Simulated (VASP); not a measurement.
# MoS2: structure and properties in VASP, part 3 of 4

Wanted: the relaxed cell of MoS2 and its properties. The start is a cell from a database of measured crystal structures.

VASP 6.6.1; r2SCAN with rVV10; plane waves and PAW (Mo_sv, S).

So far, gap on the k-mesh (eV): step 2 (full relaxation (r2SCAN + rVV10)) 1.15. The relaxed cell has a = 3.175, c = 18.483 Å (conventional setting).

**5. Bands along the symmetry lines (r2SCAN + rVV10)**

Levels along the symmetry lines show where the bands peak and cross; KPOINTS_OPT computes them in the converged potential.

Input file INCAR:

```
SYSTEM = MoS2
PREC = Accurate
ENCUT = 400
EDIFF = 1E-06
NELM = 100
ISMEAR = 0
SIGMA = 0.05
LREAL = .FALSE.
ALGO = Normal
METAGGA = R2SCAN
LUSE_VDW = .TRUE.
IVDW_NL = 2
BPARAM = 11.95
CPARAM = 0.0093
LASPH = .TRUE.
NBANDS = 26
LORBIT = 11
LWAVE = .FALSE.
LCHARG = .FALSE.
KPAR = 2
```

Input file POSCAR:

```
MoS2
1.0
    1.5873113715      2.7493039429      0.0000000000
   -1.5873113715      2.7493039429      0.0000000000
    0.0000000000     -1.8328692952      6.1609996611
Mo S
1 2
Direct
    0.0001049069      0.0001049069      0.0003147208
    0.2493318167      0.2493318167      0.7479954501
    0.4175632764      0.4175632764      0.2526898291
```

Input file KPOINTS:

```
Automatic mesh
0
Gamma
7 7 7
0 0 0
```

Input file KPOINTS_OPT:

```
Line mode
16
Line-mode
Reciprocal
  0.00000000   0.00000000   0.00000000 GAMMA
  0.00000000   0.50000000   0.00000000 L

  0.00000000   0.50000000   0.00000000 L
 -0.36283451   0.31858274   0.18141726 B1

 -0.31858274   0.31858274   0.50000000 B
  0.00000000   0.00000000   0.50000000 Z

  0.00000000   0.00000000   0.50000000 Z
  0.00000000   0.00000000   0.00000000 GAMMA

  0.00000000   0.00000000   0.00000000 GAMMA
 -0.34070863   0.34070863   0.00000000 X

 -0.34070863   0.31858274   0.34070863 Q
 -0.50000000   0.00000000   0.50000000 F

 -0.50000000   0.00000000   0.50000000 F
 -0.47787412   0.00000000   0.65929137 P1

 -0.47787412   0.00000000   0.65929137 P1
  0.00000000   0.00000000   0.50000000 Z

  0.00000000   0.50000000   0.00000000 L
  0.00000000   0.47787412   0.34070863 P
```

PAW data sets: Mo_sv and S (PBE family, release 64).

Run with:

```console
$ mpirun -np 2 vasp_std
```

What it wrote:

```text
[... set-up lines as in an earlier step ...]
 entering main loop
       N       E                     dE             d eps       ncg     rms          rms(c)
Total rVV10 correction in eV:      0.4640405    26.9334324
Total rVV10 correction in eV:      0.4640405    26.9334324
DAV:   1     0.120687182663E+03    0.12069E+03   -0.11418E+04  2328   0.794E+02
DAV:   2    -0.489462206591E+02   -0.16963E+03   -0.16358E+03  2812   0.241E+02
DAV:   3    -0.541871112598E+02   -0.52409E+01   -0.52068E+01  2824   0.401E+01
DAV:   4    -0.542277800864E+02   -0.40669E-01   -0.40655E-01  2796   0.393E+00
DAV:   5    -0.542282906154E+02   -0.51053E-03   -0.51050E-03  2820   0.428E-01    0.273E+01
Total rVV10 correction in eV:      0.4625809    26.9334320
Total rVV10 correction in eV:      0.4625809    26.9334320
DAV:   6    -0.447296000339E+02    0.94987E+01   -0.88593E+00  2368   0.197E+01    0.903E+00
Total rVV10 correction in eV:      0.4638437    26.9334320
Total rVV10 correction in eV:      0.4638437    26.9334320
DAV:   7    -0.445830220954E+02    0.14658E+00   -0.17932E+00  2342   0.689E+00    0.536E+00
Total rVV10 correction in eV:      0.4685354    26.9334320
Total rVV10 correction in eV:      0.4685354    26.9334320
DAV:   8    -0.445503995584E+02    0.32623E-01   -0.39249E-01  2744   0.309E+00    0.222E+00
Total rVV10 correction in eV:      0.4719530    26.9334320
Total rVV10 correction in eV:      0.4719530    26.9334320
DAV:   9    -0.445495585019E+02    0.84106E-03   -0.45242E-02  2546   0.116E+00    0.301E-01
Total rVV10 correction in eV:      0.4728090    26.9334320
Total rVV10 correction in eV:      0.4728090    26.9334320
DAV:  10    -0.445493156979E+02    0.24280E-03   -0.24968E-03  2550   0.331E-01    0.111E-01
Total rVV10 correction in eV:      0.4731473    26.9334320
Total rVV10 correction in eV:      0.4731473    26.9334320
DAV:  11    -0.445493700256E+02   -0.54328E-04   -0.31310E-04  2808   0.999E-02    0.608E-02
Total rVV10 correction in eV:      0.4732300    26.9334320
Total rVV10 correction in eV:      0.4732300    26.9334320
DAV:  12    -0.445493706768E+02   -0.65119E-06   -0.20957E-05  2678   0.286E-02    0.300E-02
Total rVV10 correction in eV:      0.4735571    26.9334320
Total rVV10 correction in eV:      0.4735571    26.9334320
DAV:  13    -0.445493824671E+02   -0.11790E-04   -0.22789E-05  2402   0.330E-02    0.119E-02
Total rVV10 correction in eV:      0.4735369    26.9334320
Total rVV10 correction in eV:      0.4735369    26.9334320
DAV:  14    -0.445493823243E+02    0.14277E-06   -0.84242E-07  1862   0.550E-03
Total rVV10 correction in eV:      0.4735622    26.9334320
Total rVV10 correction in eV:      0.4735622    26.9334320
Total rVV10 correction in eV:      0.4735605    26.9334320
Total rVV10 correction in eV:      0.4735605    26.9334320
   1 F= -.44549382E+02 E0= -.44549382E+02  d E =-.915109E-32
 Start KPOINTS_OPT (optional k-point list driver)
k-point batch [1-44\144]
       N       E                     dE             ncg
DAV:   1    -0.416014240238E+04   -0.33919E+05     2376
DAV:   2    -0.114651190471E+05   -0.73050E+04     2830
DAV:   3    -0.116787638873E+05   -0.21364E+03     2718
DAV:   4    -0.116805054440E+05   -0.17416E+01     2792
DAV:   5    -0.116805277174E+05   -0.22273E-01     2750
DAV:   6    -0.116805281155E+05   -0.39801E-03     2872
DAV:   7    -0.116805281240E+05   -0.85321E-05     2740
DAV:   8    -0.116805281242E+05   -0.17307E-06     2014
[...]
k-point batch [133-144\144]
       N       E                     dE             ncg
DAV:   1     0.205717706419E+05   -0.11955E+05      632
DAV:   2     0.185946460027E+05   -0.19771E+04      758
DAV:   3     0.185365140030E+05   -0.58132E+02      768
DAV:   4     0.185360721565E+05   -0.44185E+00      792
DAV:   5     0.185360669114E+05   -0.52451E-02      752
DAV:   6     0.185360668248E+05   -0.86602E-04      800
DAV:   7     0.185360668231E+05   -0.17360E-05      754
DAV:   8     0.185360668231E+05   -0.32218E-07      608
```

The job ended after 5.2 min (2 MPI ranks of AMD EPYC 7R43, shared host; peak memory 0.49 GiB; 9.5 min of CPU time).

OUTCAR, selected parts (step 5):

```text
   k-points           NKPTS =     44   k-points in BZ     NKDIM =     44   number of bands    NBANDS=     26

   NELECT =      26.0000    total number of electrons

 E-fermi :   7.7693

 k-point     1 :       0.0000    0.0000    0.0000
  band No.  band energies     occupation
    ...
      9       3.8417      2.00000
     10       4.9767      2.00000
     11       4.9767      2.00000
     12       6.0461      2.00000
     13       6.1957      2.00000
     14       9.5336      0.00000
     15       9.5336      0.00000
     16       9.9110      0.00000
     17       9.9110      0.00000
     18      13.3682      0.00000
    ...

  Total        0.0200927      0.0200927      0.0045341     -0.0000000      0.0000000     -0.0000000
  in kB        0.5986644      0.5986644      0.1350951     -0.0000000      0.0000000     -0.0000000
  external PRESSURE =       0.4441413 kB  Pullay stress =       0.0000000 kB

 POSITION                                       TOTAL-FORCE (eV/Angst)
 -----------------------------------------------------------------------------------
      0.00000     -0.00000      0.00194         0.000000     -0.000000     -0.009251
      0.00000      0.00000      4.60840         0.000000      0.000000      0.001408
      0.00000      1.83287      1.55682         0.000000      0.000000      0.007844
 -----------------------------------------------------------------------------------
    total drift:                                0.000000     -0.000003     -0.000174

  FREE ENERGIE OF THE ION-ELECTRON SYSTEM (eV)
  ---------------------------------------------------
  free  energy   TOTEN  =       -44.5493823243 eV

  energy  without entropy=      -44.5493823243  energy(sigma->0) =      -44.54938232

[... 9 parts as in an earlier step ...]

[... 7 further parts left out ...]
```

Spin-orbit coupling is off here; it would split degenerate levels. The cell is typed on its shortest vectors, so the axes of tensors and the coordinates of k-points follow the printed cell and not the standard setting.

This step gave:

- bands: 26
- Fermi energy: 7.769 eV
- pressure: 0.04441 GPa
- least gap on mesh and path: 1.007 eV
- least direct gap on mesh and path: 1.806 eV
- valence top at k: 0, 0, 0.5
- conduction bottom at k: -0.1817, 0.1817, 0
- least direct gap at k: -0.3386, 0.3307, 0.1693

The electronic bands at the labelled points (eV, zero at the valence-band top; v1 is the highest filled band, c1 the lowest empty one):

| point | v4 | v3 | v2 | v1 | c1 | c2 | c3 | c4 |
| --- | --- | --- | --- | --- | --- | --- | --- | --- |
| Γ | -2.41 | -2.41 | -1.34 | -1.19 | 2.14 | 2.14 | 2.52 | 2.52 |
| 0.53 of the way | -3.54 | -2.57 | -1.85 | -1.64 | 1.33 | 1.81 | 2.88 | 3.22 |
| L | -4.18 | -2.50 | -1.77 | -1.52 | 1.68 | 2.10 | 3.60 | 3.70 |
| 0.53 of the way | -3.95 | -3.41 | -2.75 | -1.10 | 1.40 | 2.43 | 2.76 | 4.24 |
| B1 | -4.56 | -3.93 | -2.98 | -0.80 | 1.06 | 2.43 | 3.13 | 4.43 |
| jump to B | -4.56 | -3.93 | -2.98 | -0.80 | 1.06 | 2.43 | 3.13 | 4.43 |
| 0.53 of the way | -4.01 | -2.89 | -2.04 | -1.47 | 1.56 | 1.95 | 2.25 | 3.57 |
| Z | -3.56 | -2.38 | -2.38 | 0.00 | 2.24 | 2.24 | 2.38 | 2.38 |
| 0.47 of the way | -2.82 | -2.40 | -2.40 | -0.26 | 2.19 | 2.19 | 2.45 | 2.45 |
| Γ | -2.41 | -2.41 | -1.34 | -1.19 | 2.14 | 2.14 | 2.52 | 2.52 |
| 0.47 of the way | -3.85 | -2.83 | -1.60 | -1.56 | 1.05 | 1.86 | 2.39 | 3.70 |
| X | -4.57 | -3.85 | -3.03 | -0.78 | 1.03 | 2.43 | 3.11 | 4.44 |
| jump to Q | -4.57 | -3.85 | -3.03 | -0.78 | 1.03 | 2.43 | 3.11 | 4.44 |
| 0.47 of the way | -4.20 | -3.48 | -2.90 | -1.05 | 1.53 | 2.56 | 3.11 | 3.86 |
| F | -4.10 | -3.08 | -1.96 | -1.35 | 1.63 | 2.23 | 3.22 | 4.05 |
| 0.47 of the way | -4.10 | -3.05 | -1.95 | -1.35 | 1.63 | 2.24 | 3.24 | 4.02 |
| P1 | -4.12 | -2.95 | -1.92 | -1.37 | 1.64 | 2.25 | 3.29 | 3.93 |
| 0.47 of the way | -3.43 | -2.69 | -2.53 | -1.46 | 1.69 | 2.15 | 2.31 | 3.38 |
| Z | -3.56 | -2.38 | -2.38 | 0.00 | 2.24 | 2.24 | 2.38 | 2.38 |
| jump to L | -4.18 | -2.50 | -1.77 | -1.52 | 1.68 | 2.10 | 3.60 | 3.70 |
| 0.47 of the way | -4.16 | -2.64 | -1.81 | -1.46 | 1.67 | 2.15 | 3.57 | 3.70 |
| P | -4.12 | -2.95 | -1.92 | -1.37 | 1.64 | 2.25 | 3.29 | 3.93 |

Of the projections kept (Mo, S), the largest for each band there; the rest of the weight can lie on other orbitals:

| point | v4 | v3 | v2 | v1 | c1 | c2 | c3 | c4 |
| --- | --- | --- | --- | --- | --- | --- | --- | --- |
| Γ | Mo 0.60 | Mo 0.60 | S 0.94 | Mo 0.85 | Mo 0.51 | Mo 0.51 | S 0.59 | S 0.59 |
| L | Mo 0.55 | S 0.73 | S 0.82 | Mo 0.73 | Mo 0.95 | Mo 0.92 | Mo 0.62 | Mo 0.65 |
| B1 | S 0.65 | S 0.79 | S 0.68 | Mo 0.84 | Mo 0.92 | Mo 0.79 | Mo 0.79 | Mo 0.71 |
| B | S 0.65 | S 0.79 | S 0.68 | Mo 0.84 | Mo 0.92 | Mo 0.79 | Mo 0.79 | Mo 0.71 |
| Z | Mo 0.69 | Mo 0.61 | Mo 0.61 | Mo 0.71 | Mo 0.50 | Mo 0.50 | S 0.58 | S 0.58 |
| Γ | Mo 0.60 | Mo 0.60 | S 0.94 | Mo 0.85 | Mo 0.51 | Mo 0.51 | S 0.59 | S 0.59 |

The path lowers the gap by 0.15 eV against the mesh alone, so a band edge lies off the mesh.

**6. Total and projected DOS (r2SCAN + rVV10)**

A density of states needs more k-points than a total energy; ISMEAR = -5 takes tetrahedra, and LORBIT projects the states on the PAW spheres. The mesh is finer than in the run before.

Edit INCAR of step 5 so:

```diff
@@ -5,3 +5,3 @@
 NELM = 100
-ISMEAR = 0
+ISMEAR = -5
 SIGMA = 0.05
@@ -20 +20,2 @@
 KPAR = 2
+NEDOS = 2001
```

POSCAR is that of step 5.

Input file KPOINTS:

```
Automatic mesh
0
Gamma
10 10 10
0 0 0
```

Run with:

```console
$ mpirun -np 2 vasp_std
```

What it wrote:

```text
[... set-up lines as in an earlier step ...]
 entering main loop
       N       E                     dE             d eps       ncg     rms          rms(c)
Total rVV10 correction in eV:      0.4640405    26.9334324
Total rVV10 correction in eV:      0.4640405    26.9334324
DAV:   1     0.120900167908E+03    0.12090E+03   -0.11520E+04  6144   0.794E+02
DAV:   2    -0.487995237288E+02   -0.16970E+03   -0.16386E+03  7382   0.241E+02
DAV:   3    -0.541841498933E+02   -0.53846E+01   -0.53466E+01  7436   0.405E+01
DAV:   4    -0.542269101365E+02   -0.42760E-01   -0.42743E-01  7314   0.399E+00
DAV:   5    -0.542274405776E+02   -0.53044E-03   -0.53041E-03  7412   0.435E-01    0.273E+01
Total rVV10 correction in eV:      0.4625841    26.9334320
Total rVV10 correction in eV:      0.4625841    26.9334320
DAV:   6    -0.447296587082E+02    0.94978E+01   -0.88691E+00  6288   0.197E+01    0.904E+00
Total rVV10 correction in eV:      0.4638457    26.9334320
Total rVV10 correction in eV:      0.4638457    26.9334320
DAV:   7    -0.445826468605E+02    0.14701E+00   -0.18036E+00  6222   0.691E+00    0.536E+00
Total rVV10 correction in eV:      0.4685317    26.9334320
Total rVV10 correction in eV:      0.4685317    26.9334320
DAV:   8    -0.445498526260E+02    0.32794E-01   -0.39442E-01  7092   0.310E+00    0.222E+00
Total rVV10 correction in eV:      0.4719521    26.9334320
Total rVV10 correction in eV:      0.4719521    26.9334320
DAV:   9    -0.445490286101E+02    0.82402E-03   -0.45381E-02  6808   0.116E+00    0.302E-01
Total rVV10 correction in eV:      0.4728081    26.9334320
Total rVV10 correction in eV:      0.4728081    26.9334320
DAV:  10    -0.445487848987E+02    0.24371E-03   -0.25097E-03  6754   0.332E-01    0.112E-01
Total rVV10 correction in eV:      0.4731483    26.9334320
Total rVV10 correction in eV:      0.4731483    26.9334320
DAV:  11    -0.445488393491E+02   -0.54450E-04   -0.31652E-04  7526   0.100E-01    0.608E-02
Total rVV10 correction in eV:      0.4732301    26.9334320
Total rVV10 correction in eV:      0.4732301    26.9334320
DAV:  12    -0.445488398502E+02   -0.50114E-06   -0.20993E-05  6946   0.286E-02    0.300E-02
Total rVV10 correction in eV:      0.4735590    26.9334320
Total rVV10 correction in eV:      0.4735590    26.9334320
DAV:  13    -0.445488517407E+02   -0.11890E-04   -0.23043E-05  6380   0.332E-02    0.119E-02
Total rVV10 correction in eV:      0.4735384    26.9334320
Total rVV10 correction in eV:      0.4735384    26.9334320
DAV:  14    -0.445488515885E+02    0.15221E-06   -0.85540E-07  4984   0.556E-03
Total rVV10 correction in eV:      0.4735634    26.9334320
Total rVV10 correction in eV:      0.4735634    26.9334320
Total rVV10 correction in eV:      0.4735617    26.9334320
Total rVV10 correction in eV:      0.4735617    26.9334320
   1 F= -.44548852E+02 E0= -.44548852E+02  d E =0.000000E+00
```

Wall time 5.3 min (2 MPI ranks); peak memory 0.61 GiB.

From OUTCAR (step 6):

```text
   k-points           NKPTS =    116   k-points in BZ     NKDIM =    116   number of bands    NBANDS=     26

   NELECT =      26.0000    total number of electrons

 E-fermi :   7.4138

 k-point     1 :       0.0000    0.0000    0.0000
  band No.  band energies     occupation
    ...
      9       3.8422      2.00000
     10       4.9767      2.00000
     11       4.9767      2.00000
     12       6.0461      2.00000
     13       6.1958      2.00000
     14       9.5337      0.00000
     15       9.5337      0.00000
     16       9.9112      0.00000
     17       9.9112      0.00000
     18      13.3682      0.00000
    ...

  Total        0.0198140      0.0198140      0.0087919      0.0000000      0.0000000      0.0000000
  in kB        0.5903600      0.5903600      0.2619552      0.0000000      0.0000000      0.0000000
  external PRESSURE =       0.4808917 kB  Pullay stress =       0.0000000 kB

 POSITION                                       TOTAL-FORCE (eV/Angst)
 -----------------------------------------------------------------------------------
      0.00000     -0.00000      0.00194         0.000000     -0.000000     -0.009414
      0.00000      0.00000      4.60840         0.000000      0.000000      0.001213
      0.00000      1.83287      1.55682         0.000000      0.000000      0.008201
 -----------------------------------------------------------------------------------
    total drift:                               -0.000000     -0.000003     -0.000182

  FREE ENERGIE OF THE ION-ELECTRON SYSTEM (eV)
  ---------------------------------------------------
  free  energy   TOTEN  =       -44.5488515885 eV

  energy  without entropy=      -44.5488515885  energy(sigma->0) =      -44.54885159

[... 7 parts as in an earlier step ...]

[... 9 further parts left out ...]
```

Numbers from this step:

```
irreducible k-points           : 116
Fermi energy                   : 7.414 eV
pressure                       : 0.04809 GPa
conduction bottom at k         : -0.2, 0.2, 0
least direct gap at k          : -0.3, 0.3, 0
gap on the k-mesh              : 1.040 eV
least direct gap on the k-mesh : 2.045 eV
```

The density of states has structure finer than the step of the table below, so its rows give means over 0.5 eV, whole bins alone (the curve runs from -12.0 to 8.92 eV). Peaks (eV: height): total -6.38: 4.90, -1.58: 4.89, 1.62: 5.96, 2.25: 5.14; Mo d -4.07: 1.46, -1.58: 2.55, 1.62: 4.13, 2.25: 2.83; S p -6.38: 1.55, -4.87: 1.49, -4.07: 1.66, -2.82: 1.56; S s -4.78: 0.176, 1.98: 0.0634, 3.85: 0.0625, 8.03: 0.103; Mo p -4.87: 0.0963, -2.82: 0.0952, -2.20: 0.0913, 8.21: 0.108.

States under -12.0 eV and over 8.9 eV are left out. Density of states against energy, zero at the valence-band top; means over each step; values in states/eV/cell:

| energy (eV) | total | Mo d | S p | S s | Mo p | Mo s |
| --- | --- | --- | --- | --- | --- | --- |
| -7.5 | 2.5e-4 | 3.2e-5 | 6.8e-5 | 6.0e-6 | 0 | 2.2e-5 |
| -7.0 | 0.274 | 0.0357 | 0.0833 | 0.00412 | 0.00264 | 0.0206 |
| -6.5 | 2.52 | 0.480 | 0.790 | 0.0209 | 0.0329 | 0.109 |
| -6.0 | 2.54 | 0.535 | 0.825 | 0.0287 | 0.0386 | 0.0641 |
| -5.5 | 1.07 | 0.216 | 0.375 | 0.0175 | 0.0178 | 0.0121 |
| -5.0 | 2.77 | 0.547 | 0.905 | 0.0985 | 0.0536 | 0.0916 |
| -4.5 | 2.30 | 0.520 | 0.760 | 0.0738 | 0.0366 | 0.0748 |
| -4.0 | 3.33 | 1.02 | 1.17 | 0.0307 | 0.0450 | 0.0163 |
| -3.5 | 1.74 | 0.530 | 0.600 | 0.0122 | 0.0318 | 0.00989 |
| -3.0 | 2.70 | 0.711 | 1.02 | 0.0265 | 0.0587 | 0.0105 |
| -2.5 | 2.87 | 0.495 | 1.26 | 0.0394 | 0.0821 | 0.00840 |
| -2.0 | 1.60 | 0.215 | 0.745 | 0.0183 | 0.0523 | 0.00160 |
| -1.5 | 2.84 | 1.41 | 0.547 | 0.0270 | 0.0469 | 0.0156 |
| -1.0 | 1.21 | 0.656 | 0.228 | 0.0108 | 0.0105 | 0.00831 |
| -0.5 | 0.199 | 0.0995 | 0.0461 | 0.00463 | 7.5e-4 | 0.00362 |
| 0.0 | 0.0238 | 0.0127 | 0.00519 | 6.2e-4 | 1.2e-5 | 5.6e-4 |
| 0.5 | 0 | 0 | 0 | 0 | 0 | 0 |
| 1.0 | 0.355 | 0.219 | 0.0422 | 0.00404 | 0.00162 | 0.00426 |
| 1.5 | 3.20 | 2.06 | 0.432 | 0.0247 | 0.0169 | 0.0201 |
| 2.0 | 3.80 | 2.20 | 0.709 | 0.0435 | 0.0209 | 0.0253 |
| 2.5 | 2.88 | 1.52 | 0.563 | 0.0453 | 0.0186 | 0.00868 |
| 3.0 | 2.11 | 1.04 | 0.438 | 0.0388 | 0.0120 | 0.00316 |
| 3.5 | 1.43 | 0.656 | 0.386 | 0.0231 | 0.00283 | 0.00145 |
| 4.0 | 1.90 | 0.940 | 0.457 | 0.0571 | 0.00295 | 0.00356 |
| 4.5 | 0.323 | 0.181 | 0.0634 | 0.0162 | 4.5e-4 | 7.8e-4 |
| 5.0 | 0 | 0 | 0 | 0 | 0 | 0 |
| 5.5 | 0.0212 | 0.00205 | 8.8e-4 | 1.6e-4 | 5.9e-4 | 0.00422 |
| 6.0 | 0.373 | 0.0352 | 0.0168 | 0.00543 | 0.0126 | 0.0673 |
| 6.5 | 0.932 | 0.0834 | 0.0479 | 0.0225 | 0.0447 | 0.128 |
| 7.0 | 0.874 | 0.0744 | 0.0572 | 0.0263 | 0.0381 | 0.116 |
| 7.5 | 0.950 | 0.0647 | 0.0634 | 0.0395 | 0.0318 | 0.101 |
| 8.0 | 2.20 | 0.131 | 0.140 | 0.0884 | 0.0811 | 0.196 |
| 8.5 | 1.90 | 0.117 | 0.118 | 0.0588 | 0.0813 | 0.0994 |

The gap on this mesh is 1.04 eV. In the top eV of the valence band the largest shares in the PAW spheres are Mo d 53 % and S p 20 %; in the lowest eV of the conduction band, Mo d 62 % and S p 15 %. The rest lies in smaller channels or between the spheres.

(Part 3 of 4 ends here.)

[Lines on the potential files, build, host, timing and source positions are cut from VASP's logs without a mark.]

[Logs are printed without paths, hosts, clocks, repeated set-up lines and the standing remarks that a program may print on its own settings, such as how far it seeks lower states.]

[Hosts, paths, dates, database ids (printed as entryN), source tags and the programs' standing remarks are cut or masked in the printed files.]

[A measured line is paired with the nearest computed mode of its activity, which favours agreement.]

[In band tables of VASP the shares of atoms and orbitals are scaled to a sum of 1 inside the atoms' spheres.]
